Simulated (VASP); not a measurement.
Computed with PBE GGA, VASP's PBE PAW potentials (set 64) (plane waves; VASP 6.6.1).

The input files of a VASP run:

### INCAR
```
! general
SYSTEM =CdSe(110) slab
PREC   =Normal
ENCUT  =400
LREAL  =.False.   ! projection in real space or not
LASPH  =.True.

! electronic loop
EDIFF  =1E-5
NELM   =100
NELMIN =4
ALGO   =Normal   ! blocked Davidson
LMAXMIX=4   ! l cut-off of mixed one-centre charges

! smearing
ISMEAR =0
SIGMA  =0.05

! functional
GGA    =PE   ! PBE

! ions
IBRION =2   ! conjugate gradients
NSW    =50   ! most ionic steps
ISIF   =2   ! forces and stress, cell fixed
EDIFFG =-0.03   ! ionic stop

! output
LWAVE  =.True.
LCHARG =.False.

! other
LDIPOL =.True.
IDIPOL =3
DIPOL  =0.5 0.5 0.5
```

File KPOINTS:
```
Automatic mesh
0
Gamma
4 5 1
0 0 0
```

### POSCAR
```
CdSe(110) slab
1
    6.2067102402    -0.0000000000    -0.0000000000
   -0.0000000000     4.3888068729     0.0000000000
    0.0000000000     0.0000000000    28.5549584043
Cd Se
6 6
Direct
  0.0000000000   0.0000000000   0.6921210000
  0.5000000000   0.5000000000   0.6152730000
  0.0000000000   0.0000000000   0.5384240000
  0.5000000000   0.5000000000   0.4615760000
  0.0000000000   0.0000000000   0.3847270000
  0.5000000000   0.5000000000   0.3078790000
  0.2500000000   0.0000000000   0.6152730000
  0.7500000000   0.5000000000   0.6921210000
  0.2500000000   0.0000000000   0.4615760000
  0.7500000000   0.5000000000   0.5384240000
  0.2500000000   0.0000000000   0.3078790000
  0.7500000000   0.5000000000   0.3847270000
```

POTCAR, in this order: Cd Se (PBE.64 set). Program: vasp_std.

### Question
Estimate the energy per atom (σ→0), band gap (on the k-mesh).

### Answer

```yaml
energy per atom (σ→0): -2.672 eV/atom
band gap (on the k-mesh): 1.10 eV
```

OSZICAR:
```
...
  14 F= -.32065606E+02 E0= -.32065606E+02  d E =-.161953E-01
       N       E                     dE             d eps       ncg     rms          rms(c)
DAV:   1    -0.320658126706E+02   -0.20471E-03   -0.95144E-01  1152   0.363E+00    0.315E-01
DAV:   2    -0.320685176311E+02   -0.27050E-02   -0.30318E-02  1280   0.512E-01    0.114E-01
DAV:   3    -0.320684432905E+02    0.74341E-04   -0.33823E-04  1352   0.727E-02    0.836E-02
DAV:   4    -0.320684129142E+02    0.30376E-04   -0.21840E-04  1168   0.592E-02    0.164E-02
DAV:   5    -0.320684172592E+02   -0.43450E-05   -0.47447E-05  1032   0.382E-02
  15 F= -.32068417E+02 E0= -.32068417E+02  d E =-.281110E-02
```

The cell is a thin slab with vacuum, built from CdSe (zinc blende, whereas wurtzite is the usual form): (110) face.
